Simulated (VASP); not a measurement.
Data:

```
ZnSe
1.0
    0.00000     2.90968     2.81210
    2.87467     0.00000     2.81210
    2.87467     2.90968     0.00000
Zn Se
1 1
Direct
  0.00000   0.00000   0.00000
  0.23297   0.26703   0.26703
```

Method: PBE GGA, VASP's PBE PAW potentials (set 64) (plane waves; VASP 6.6.1). Run with 400 eV cut-off, 7×7×7 Γ-centred mesh, Gaussian smearing of 0.050 eV, potentials Zn Se.

**Question.** Give the stress tensor in GPa (positive for a compressed cell).

**Answer.** 
```
 0.08   0.00   0.00
 0.00  -0.17  -1.58
 0.00  -1.58   0.96
```
The pressure is its mean diagonal, 0.29 GPa.

The compound is ZnSe in the zinc blende structure. The cell was not relaxed at this level, atoms are displaced from their ideal sites.
